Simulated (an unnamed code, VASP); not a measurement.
# Cross-check of ZrS2 between VASP and the unnamed code

Wanted: the spread between two codes on one cell, functional and k mesh. Of the first pair: The structure shown is the start of the unnamed-code relaxation below; VASP solves that cell, so the two are compared at the walk's first step.

Calculated with the unnamed code; plane waves, with VASP 6.6.1 beside it; PBE with D3(BJ).

## 1. Starting point

The structure is trigonal, space group P-3m1 (No. 164). Conventional cell: a = 3.740 Å, b = 3.740 Å, c = 5.830 Å, α = 90.00°, β = 90.00°, γ = 120.00°. Nearest to S lie 3 Zr at 2.60 Å. Nearest to Zr lie 6 S at 2.60 Å. Farther neighbours and most contacts between anions are not listed.

## 2. The unnamed code: relaxation, PBE with D3(BJ)

The unnamed code runs on its default PAW (the set named soft_2) files.

The two programs are compared at the cell with which this relaxation starts, whose forces are those of its first step.

input.yaml reads:

```yaml
crystal:
  lattice:
    - [3.74, 0.0, 0.0]
    - [-1.87, 3.2389350102, 0.0]
    - [0.0, 0.0, 5.83]
  atoms:
    - { symbol: S, position: [0.3333333333, 0.6666666667, 0.0] }
    - { symbol: Zr, position: [0.0, 0.0, 0.2487135506] }
    - { symbol: S, position: [0.6666666667, 0.3333333333, 0.4974271012] }
kpoints:
  mp_grid: { grid: [8, 8, 4] }
scf:
  occupations: { method: fixed }
  max_iter: 120
hamiltonian:
  xc: pbe
  dispersion: d3bj
output: {}
relax:
  f_tol: 0.01
  max_steps: 40
  cell: { fix: [a, b, angles] }
```

Started as:

```console
dft run input.yaml --threads 4 --pin off --max-ram 10240MiB --backend cpu --events-out ev --progress --plain --runs-dir out
```

Numbers of over 12 decimals in the logs are rounded to 6 here.

Output:

```text
Engine: dft, aarch64-unknown-linux-gnu
Pseudopotentials: kind: paw
Pseudopotential: S, paw, valence charge 6, recommended cutoff 420 eV (normal), S.paw
Pseudopotential: Zr, paw, valence charge 12, recommended cutoff 420 eV (normal), Zr.paw
Functional definition: PBE
  parameter kappa = 0.804
  parameter beta = 0.066725
  exchange = pbe_x(kappa = kappa, mu = beta*pi^2/3)
  correlation = pbe_c(beta = beta)
Crystal: 3 atoms, lattice volume = 70.622 Å³
Basis set: ecut = 420 eV, 1411 PW (Γ), exchange–correlation on 50×50×80 points (8 copies of the dense FFT grid, shifted against one another)
Bands: 16, of which v1, the nominal top of the filled ones, is band 12 counted from 1 (11 counted from 0)
Symmetry: 12 space group operations
Space group: P-3m1 (ITA 164), of the structure as read, at distance tolerance 4.1e-5 Å
k-points: 35 of 256
Non-local potential: S, projectors of the file, l = 0: 2, l = 1: 2, l = 2: 2
Non-local potential: Zr, projectors of the file, l = 0: 3, l = 1: 2, l = 2: 2, l = 3: 2
PAW form: soft (Blöchl's): semilocal exchange-correlation on the pseudo side does not see the compensation charge
PAW one-centre angular grid: S, 110 points (default); XC on 64 Gauss nodes
PAW one-centre angular grid: Zr, 590 points (default); XC on 64 Gauss nodes
Initial density: superposition of atomic densities (neutral atoms: chi_scale 0, normalization atom), corrected by the library's trained network
Initial wavefunctions: pseudopotential atomic-orbital guess
Functional: x = pbe(κ = 0.804, μ = 0.219515), c = pbe(β = 0.066725)
SCF iter   1: F=—  HF=-5993.597032 eV  |F-HF|=—  |Δ(HF+E_count)|=         —  Δρ=1.41e-3  dr2=2.06e-3  ethr=1.77e-3  ⟨swp⟩=4.5  Hψ=2729  notcnv=0  defer=33
preconditioner: auto → Resta (q_TF=auto, 2.279 Å⁻¹)  ε∞=6.5  [insulator: Δε(μ)=0.850 eV  Ē_g=7.563 eV  n_scr=22 (ndim 8)  ℏωp=17.7 eV  f_vac=0.015  ε∞_Penn≈6.5]
SCF iter   2: F=—  HF=-5993.596361 eV  |F-HF|=—  |Δ(HF+E_count)|=   6.71e-4  Δρ=7.27e-4  dr2=3.77e-4  ethr=8.60e-6  ⟨swp⟩=2.1  Hψ=1128  notcnv=0  defer=70
SCF iter   3: F=—  HF=-5993.596503 eV  |F-HF|=—  |Δ(HF+E_count)|=   1.42e-4  Δρ=1.92e-4  dr2=2.71e-5  ethr=1.57e-6  ⟨swp⟩=2.0  Hψ=805  notcnv=0  defer=64
SCF iter   4: F=—  HF=-5993.596591 eV  |F-HF|=—  |Δ(HF+E_count)|=   8.81e-5  Δρ=6.09e-5  dr2=3.45e-6  ethr=1.13e-7  ⟨swp⟩=2.1  Hψ=809  notcnv=0
SCF iter   5: F=—  HF=-5993.596594 eV  |F-HF|=—  |Δ(HF+E_count)|=   2.70e-6  Δρ=1.40e-5  dr2=2.82e-7  ethr=1.44e-8  ⟨swp⟩=2.0  Hψ=780  notcnv=0
SCF iter   6: F=-5993.596594 eV  HF=-5993.596594 eV  |F-HF|=5.20e-9  |Δ(HF+E_count)|=   2.19e-7  Δρ=5.37e-6  dr2=4.21e-8  ethr=4.17e-10  ⟨swp⟩=5.0  Hψ=2010  notcnv=0
SCF 1 converged in 6 iterations: F = -5993.596594 eV  dr2 = 4.21e-8
  greatest PAW one-centre occupation: 0.995 electrons in one spin orbital (limit 2), on the Zr atom at site 1 (counted from 0), in its partial waves of l = 0
relax step   1: F+E_penalty+E_count = -5993.59659386 eV  Δ(F+E_penalty+E_count) = +0.000e0 eV  max|allowed force component| = 3.642e-1 eV/Å  Δτ_max = 0.0000 Å  P = -4.789 GPa  Ω = 70.622 Å³  fix = [a, b, alpha, beta, gamma]  reactions: a -5.624, b -5.624 GPa  (6 SCF iters, dr2 threshold 1.00e-7 eV, accepted)
[...]
relax step   2: F+E_penalty+E_count = -5993.59006118 eV  Δ(F+E_penalty+E_count) = +6.533e-3 eV  max|allowed force component| = 5.327e-1 eV/Å  Δτ_max = 0.0583 Å  P = -0.461 GPa  Ω = 69.235 Å³  energy of the carried Pulay correction = +1.279e-4 eV  fix = [a, b, alpha, beta, gamma]  (6 SCF iters, dr2 threshold 3.00e-7 eV, rejected (line search))
[...]
relax step   3: F+E_penalty+E_count = -5993.61260654 eV  Δ(F+E_penalty+E_count) = -1.601e-2 eV  max|allowed force component| = 4.897e-2 eV/Å  Δτ_max = 0.0176 Å  P = -3.284 GPa  Ω = 69.948 Å³  energy of the carried Pulay correction = +6.183e-5 eV  fix = [a, b, alpha, beta, gamma]  reactions: a -4.417, b -4.417 GPa  (9 SCF iters, accepted)
[...]
relax step   4: F+E_penalty+E_count = -5993.61667525 eV  Δ(F+E_penalty+E_count) = -4.069e-3 eV  max|allowed force component| = 8.347e-3 eV/Å  Δτ_max = 0.0204 Å  P = -2.744 GPa  Ω = 68.510 Å³  energy of the carried Pulay correction = +1.958e-4 eV  fix = [a, b, alpha, beta, gamma]  reactions: a -4.116, b -4.116 GPa  (6 SCF iters, dr2 threshold 3.00e-7 eV, accepted)
[...]
relax step   5: F+E_penalty+E_count = -5993.61650402 eV  Δ(F+E_penalty+E_count) = +1.712e-4 eV  max|allowed force component| = 8.436e-3 eV/Å  Δτ_max = 0.0000 Å  P = -2.745 GPa  Ω = 68.510 Å³  fix = [a, b, alpha, beta, gamma]  reactions: a -4.115, b -4.115 GPa  stress off target by 3.59e-3 GPa on what of the cell is left free  SCF on the basis re-selected at this cell (its energy is not comparable with the rows above)  (6 SCF iters)
basis re-selected at this cell: Δ(F+E_penalty+E_count) = +1.712e-4 eV, ΔP = -0.001 GPa vs the last step (what re-selecting the basis moved, of the pressure what is left beyond the Pulay correction that the steps carried, after the strain that the cell walked since its last selection, with what the two solves' SCF thresholds leave and, on support functions, any second-order correction that the steps lacked; it is no m [...]
SCF converged after 6 iterations
Free energy (F): -5993.616504 eV
Harris-Foulkes:  -5993.616504 eV  (|F-HF|=4.55e-12)
Internal energy: -5993.616504 eV  (E = F + TS)
E sigma→0 (E₀):  -5993.616504 eV
Fermi energy:    7.308343 eV
--- Per-component energies (eV) ---
  E_band       = -166.007597
  E_kinetic    = 545.572625
  E_local      = -1250.943758  (includes V_loc(G=0)·N_el)
  E_nonlocal   = 134.530529
  E_hartree    = 430.227512
  E_xc         = -356.513868
  E_vxc        = -366.495312  (∫ρ·V_xc dr)
  E_paw        = -4153.764356  (= ΣΔE_a)
  E_vpaw       = -89.126686  (= ΣTr[D̂ρ^β])
  E_aug_tail   = 0.000028  (compensation charges beyond the density's cutoff)
  E_ewald      = -1341.686779
  E_disp       = -1.038436  (pairwise vdW)
  E_smearing   = -0.000000  (= −TS)
  E_closure    = 0.000000  (closes the sum)
  Σ components = -5993.616504   (vs F -5993.616504, Δ=0.00e0)
--- Forces (eV/Å), atoms counted from 1 ---
  atom   1  S     -0.00000000    -0.00000000    -0.00843606
  atom   2  Zr     0.00000000     0.00000000     0.00000000
  atom   3  S     -0.00000000     0.00000000     0.00843606
  max |Σ_I F_I| component: 2.78e-17 eV/Å
--- Stress (GPa, compression-positive) ---
       -4.115358       0.000000      -0.000000
        0.000000      -4.115358      -0.000000
       -0.000000      -0.000000      -0.003594
  P = ⅓ Tr σ = -2.7448 GPa (-27.448 kbar)
--- Relaxed structure (4 steps of the walk, 3 accepted, 1 SCFs on fresh bases) ---
  F+E_penalty+E_count = -5993.61650402 eV   max|allowed force component| = 8.436e-3 eV/Å   (the final SCF, on the basis selected at the relaxed cell)
  cell:  # Å, volume = 68.5096 Å³
    - [3.740000, 0, 0]
    - [-1.870000, 3.238935, 0]
    - [0, 0, 5.655588]
  atoms:
    - { symbol: S, position: [0.333333, 0.666667, -0.000479716] }
    - { symbol: Zr, position: [0, 0, 0.248714] }
    - { symbol: S, position: [0.666667, 0.333333, 0.497907] }
```

It took 2.4 s on 4 threads of Arm Neoverse V2, shared host; peak memory 0.39 GiB.

In the SCF lines HF is the Harris–Foulkes energy and dr2 the Hartree energy of the density residual, in eV; the loop may stop once dr2 is under the threshold and the program's other checks hold. Hψ counts applications of the Hamiltonian.

## 3. VASP: single point, PBE with D3(BJ), start cell, pair 1

The same cell, functional and mesh now go to VASP, with its own data sets.

Lines of VASP's logs that name or quote its potential files are left out.

INCAR reads:

```
SYSTEM = ZrS2
PREC = Accurate
ENCUT = 400
EDIFF = 1E-06
NELM = 120
ISMEAR = 0
SIGMA = 0.01
LREAL = .FALSE.
ALGO = Normal
GGA = PE
IVDW = 12
NBANDS = 18
LASPH = .TRUE.
LORBIT = 11
LWAVE = .FALSE.
LCHARG = .FALSE.
ISIF = 2
GGA_COMPAT = .FALSE.
EFERMI = MIDGAP
```

POSCAR reads:

```
ZrS2
1.0
    3.7400000000      0.0000000000      0.0000000000
   -1.8700000000      3.2389350000      0.0000000000
    0.0000000000      0.0000000000      5.8300000000
S Zr
2 1
Direct
    0.3333333333      0.6666666667      0.0000000000
    0.6666666667      0.3333333333      0.4974271012
    0.0000000000      0.0000000000      0.2487135506
```

KPOINTS reads:

```
Automatic mesh
0
Gamma
8 8 4
0 0 0
```

Potentials, in the order of the species: S and Zr_sv (PBE family, release 64).

Started as:

```console
mpirun -np 1 vasp_std
```

Output:

```text
[banner, memory and clock lines left out]
running    1 mpi-ranks, on    1 nodes
 distrk:  each k-point on    1 cores,    1 groups
 distr:  one band on    1 cores,    1 groups

 POSCAR found type information on POSCAR S Zr
 POSCAR found :  2 types and       3 ions
 LDA part: xc-table for (Slater+PW92), standard interpolation
 POSCAR, INCAR and KPOINTS ok, starting setup
 FFT: planning ... GRIDC
 FFT: planning ... GRID_SOFT
 FFT: planning ... GRID
 WAVECAR not read
 entering main loop
       N       E                     dE             d eps       ncg     rms          rms(c)
DAV:   1     0.147112014078E+03    0.14711E+03   -0.10541E+04  1260   0.994E+02
DAV:   2    -0.130361293670E+02   -0.16015E+03   -0.15693E+03  1632   0.273E+02
DAV:   3    -0.234148141427E+02   -0.10379E+02   -0.10344E+02  2198   0.589E+01
DAV:   4    -0.236657281363E+02   -0.25091E+00   -0.25071E+00  1720   0.876E+00
DAV:   5    -0.236780077019E+02   -0.12280E-01   -0.12278E-01  1988   0.137E+00    0.146E+01
DAV:   6    -0.214241747262E+02    0.22538E+01   -0.73137E+00  1394   0.150E+01    0.720E+00
DAV:   7    -0.213770392494E+02    0.47135E-01   -0.55556E-01  1890   0.420E+00    0.381E+00
DAV:   8    -0.213797391219E+02   -0.26999E-02   -0.97221E-02  1576   0.193E+00    0.527E-01
DAV:   9    -0.213800866683E+02   -0.34755E-03   -0.13438E-02  1556   0.694E-01    0.553E-01
DAV:  10    -0.213803541988E+02   -0.26753E-03   -0.13470E-03  1590   0.254E-01    0.181E-01
DAV:  11    -0.213804009834E+02   -0.46785E-04   -0.13950E-04  1578   0.790E-02    0.654E-02
DAV:  12    -0.213804236966E+02   -0.22713E-04   -0.43395E-05  1428   0.442E-02    0.249E-02
DAV:  13    -0.213804248104E+02   -0.11138E-05   -0.19788E-06  1548   0.770E-03    0.113E-02
DAV:  14    -0.213804253570E+02   -0.54661E-06   -0.20251E-06  1428   0.944E-03
   1 F= -.22384266E+02 E0= -.22384266E+02  d E =0.000000E+00
```

OUTCAR, selected parts (step 3):

```text
ion  position               nearest neighbor table
   1  0.333  0.667  0.000-   3 2.60   3 2.60   3 2.60
   2  0.667  0.333  0.497-   3 2.60   3 2.60   3 2.60
   3  0.000  0.000  0.249-   1 2.60   2 2.60   2 2.60   1 2.60   2 2.60   1 2.60

  LATTYP: Found a hexagonal cell.
 ALAT       =     3.7400000000
 C/A-ratio  =     1.5588235294

 Subroutine GETGRP returns: Found 12 space group operations
 (whereof  6 operations were pure point group operations)

The static configuration has the point symmetry C_3v.
 The point group associated with its full space group is D_3d.

 Found     35 irreducible k-points:

   k-points           NKPTS =     35   k-points in BZ     NKDIM =     35   number of bands    NBANDS=     18

   dimension x,y,z NGX =    24 NGY =   24 NGZ =   40
   dimension x,y,z NGXF=    48 NGYF=   48 NGZF=   80

   ENCUT  =  400.0 eV  29.40 Ry    5.42 a.u.   6.10  6.10  9.51*2*pi/ulx,y,z

   NELECT =      24.0000    total number of electrons

 k-points in reciprocal lattice and weights: Automatic mesh
   0.00000000  0.00000000  0.00000000       0.004
   0.12500000 -0.00000000  0.00000000       0.023
   0.25000000 -0.00000000  0.00000000       0.023
   0.37500000  0.00000000  0.00000000       0.023
   0.50000000 -0.00000000  0.00000000       0.012
   0.12500000  0.12500000  0.00000000       0.023
   0.25000000  0.12500000  0.00000000       0.047
   0.37500000  0.12500000  0.00000000       0.047
   0.25000000  0.25000000  0.00000000       0.023
[...]
0.25000000  0.25000000  0.50000000       0.023
   0.37500000  0.25000000  0.50000000       0.023

 average (electrostatic) potential at core
       1 -86.1221       2 -86.1221       3 -79.8588

 E-fermi :   4.8853

 k-point     1 :       0.0000    0.0000    0.0000
  band No.  band energies     occupation
    ...
      8       1.5658      2.00000
      9       1.5658      2.00000
     10       4.1643      2.00000
     11       4.1643      2.00000
     12       4.4576      2.00000
     13       5.8361      0.00000
     14       5.8361      0.00000
     15       6.6488      0.00000
     16       9.0209      0.00000
     17       9.0209      0.00000
    ...

 k-point     2 :       0.1250   -0.0000    0.0000
  band No.  band energies     occupation
    ...
      8       1.4632      2.00000
      9       1.6560      2.00000
     10       3.2799      2.00000
     11       3.7918      2.00000
     12       4.3979      2.00000
     13       5.9198      0.00000
     14       6.2643      0.00000
     15       6.8026      0.00000
     16       8.7417      0.00000
     17       8.9971      0.00000
    ...

 k-point     3 :       0.2500   -0.0000    0.0000
  band No.  band energies     occupation
    ...
      8       1.3647      2.00000
      9       1.8413      2.00000
     10       1.9036      2.00000
     11       3.2842      2.00000
     12       3.8997      2.00000
     13       5.7417      0.00000
     14       6.8618      0.00000
     15       7.1950      0.00000
     16       9.0421      0.00000
     17       9.1679      0.00000
    ...

 Edisp (eV)   -1.00384

  Total      -2.50934    -2.50934    -1.38352    -0.00000     0.00000     0.00000
  in kB     -56.92823   -56.92823   -31.38731    -0.00000     0.00000     0.00000
  external pressure =      -48.41 kB  Pullay stress =        0.00 kB

  energy-cutoff  :      400.00
  volume of cell :       70.62
      direct lattice vectors                 reciprocal lattice vectors
     3.740000000  0.000000000  0.000000000     0.267379679  0.154371730  0.000000000
    -1.870000000  3.238935000  0.000000000     0.000000000  0.308743460  0.000000000
     0.000000000  0.000000000  5.830000000     0.000000000  0.000000000  0.171526587

 POSITION                                       TOTAL-FORCE (eV/Angst)
 -----------------------------------------------------------------------------------
     -0.00000      2.15929      0.00000        -0.000000     -0.000000      0.355399
      1.87000      1.07964      2.90000         0.000000      0.000000     -0.355399
      0.00000      0.00000      1.45000         0.000000      0.000000     -0.000000
 -----------------------------------------------------------------------------------
    total drift:                                0.000000     -0.000000      0.000000

  FREE ENERGIE OF THE ION-ELECTRON SYSTEM (eV)
  ---------------------------------------------------
  free  energy   TOTEN  =       -22.3842663861 eV

  energy  without entropy=      -22.3842663861  energy(sigma->0) =      -22.38426639

 total charge
# of ion       s       p       d       tot
------------------------------------------
    1        1.344   2.396   0.000   3.741
    2        1.344   2.396   0.000   3.741
    3        2.166   6.013   1.391   9.570
--------------------------------------------------
tot          4.855  10.806   1.391  17.051

[... 3 further parts left out ...]
```

The gap is read on the k-mesh alone, so it is an upper bound where the band edges lie off the mesh.

## 4. Differences

Known differences besides the potentials themselves: fixed occupations in the unnamed code, narrow Gaussian smearing in VASP; the cutoff is 420 eV in the unnamed code and 400 eV in VASP. Total energies have different zeros and are not compared.

Forces (eV/Å; atoms numbered as in POSCAR):

| atom | unnamed code x, y, z | VASP x, y, z |
| --- | --- | --- |
| S1 | 0.000, 0.000, 0.364 | 0.000, 0.000, 0.355 |
| S2 | 0.000, 0.000, -0.364 | 0.000, 0.000, -0.355 |
| Zr3 | 0.000, 0.000, 0.000 | 0.000, 0.000, 0.000 |

The forces differ by 4.1 meV/Å r.m.s., which is 2.5 % of the r.m.s. force of 0.168 eV/Å (both taken over all components).

## 5. The unnamed code: relaxation, PBE with D3(BJ)

This run makes the geometry at which the two programs are then compared. The cell compared in this pair holds 68.51 Å³, against 70.62 Å³ for the pair before.

The structure compared here is the end of the unnamed-code relaxation.

This is the run of step 2 again, met here at its other cell.

## 6. VASP: single point, PBE with D3(BJ), cell relaxed in part, pair 2

The same cell, functional and mesh now go to VASP, with its own data sets.

INCAR, as its differences from that of step 3:

```diff
@@ -2,3 +2,3 @@
 PREC = Accurate
-ENCUT = 400
+ENCUT = 500
 EDIFF = 1E-06
```

POSCAR reads:

```
ZrS2
1.0
    3.7400000000      0.0000000000      0.0000000000
   -1.8700000000      3.2389350102      0.0000000000
    0.0000000000      0.0000000000      5.6555879061
S Zr
2 1
Direct
    0.3333333333      0.6666666667      0.9995202841
    0.6666666667      0.3333333333      0.4979068171
    0.0000000000      0.0000000000      0.2487135506
```

KPOINTS is that of step 3.

Started as:

```console
mpirun -np 1 vasp_std
```

Output:

```text
[... set-up lines as in an earlier step ...]
 entering main loop
       N       E                     dE             d eps       ncg     rms          rms(c)
DAV:   1     0.166265212167E+03    0.16627E+03   -0.11952E+04  1260   0.119E+03
DAV:   2    -0.120122226288E+02   -0.17828E+03   -0.17477E+03  1616   0.294E+02
DAV:   3    -0.233049639510E+02   -0.11293E+02   -0.11256E+02  2152   0.643E+01
DAV:   4    -0.236011491983E+02   -0.29619E+00   -0.29583E+00  1744   0.966E+00
[...]
DAV:  11    -0.213658637273E+02   -0.21522E-04   -0.11541E-04  1658   0.692E-02    0.616E-02
DAV:  12    -0.213658866813E+02   -0.22954E-04   -0.45689E-05  1394   0.448E-02    0.242E-02
DAV:  13    -0.213658871551E+02   -0.47379E-06   -0.14139E-06  1400   0.632E-03
   1 F= -.22404055E+02 E0= -.22404055E+02  d E =0.000000E+00
```

Parts of OUTCAR (step 6):

```text
 Edisp (eV)   -1.03817

  Total      -1.77997    -1.77997    -0.00275    -0.00000    -0.00000     0.00000
  in kB     -41.62659   -41.62659    -0.06427    -0.00000    -0.00000     0.00000
  external pressure =      -27.77 kB  Pullay stress =        0.00 kB

 POSITION                                       TOTAL-FORCE (eV/Angst)
 -----------------------------------------------------------------------------------
     -0.00000      2.15929      5.65287         0.000000      0.000000     -0.015775
      1.87000      1.07965      2.81596        -0.000000     -0.000000      0.015775
      0.00000      0.00000      1.40662        -0.000000     -0.000000      0.000000
 -----------------------------------------------------------------------------------
    total drift:                               -0.000000     -0.000000     -0.000003

  FREE ENERGIE OF THE ION-ELECTRON SYSTEM (eV)
  ---------------------------------------------------
  free  energy   TOTEN  =       -22.4040553437 eV

  energy  without entropy=      -22.4040553437  energy(sigma->0) =      -22.40405534

[... 1 part as in an earlier step ...]

[... 2 further parts left out ...]
[key lines of the parts left out:]
E-fermi :   5.3087
```

The run ends at a pressure of -2.78 GPa, with forces up to 0.016 eV/Å.

## 7. Comparison

What differs besides the data sets and the points named for the pairs above, as far as they apply: the cutoff is 420 eV in the unnamed code and 500 eV in VASP; the unnamed code's pressure holds a Pulay correction, VASP's none. Total energies have different zeros and are not compared.

Compared:

| quantity | unnamed code | VASP | difference |
| --- | --- | --- | --- |
| pressure (GPa) | -2.74 | -2.78 | +0.03 |
| gap on the k mesh (eV) | 0.824 | 0.828 | -0.003 |

The largest component of a force difference here is 7 meV/Å. A gap on the mesh is an upper bound, since the band edges may lie between its points.

## 8. Outcome

| Quantity | Value |
| --- | --- |
| r.m.s. force difference (single point, PBE with D3(BJ), start cell, pair 1) | 4.1 meV/Å |
| difference in gap on the k mesh (single point, PBE with D3(BJ), cell relaxed in part, pair 2) | -0.0033 eV |

What this shows: The r.m.s. force difference is 4.1 meV/Å (single point, PBE with D3(BJ), start cell, pair 1), within the 12 meV/Å picked in this series as the mark of a large difference. Such differences can come from data sets, numerical settings and the points named under the comparisons, not from the functional's error against experiment.

[Lines on the potential files, build, host, timing and source positions are cut from VASP's logs without a mark.]

[Logs are printed without paths, hosts, clocks, repeated set-up lines and the standing remarks that a program may print on its own settings, such as how far it seeks lower states.]

[Hosts, paths, dates, database ids (printed as entryN), source tags and the programs' standing remarks are cut or masked in the printed files.]

[VASP runs that did not converge can be left out without a line of their own.]
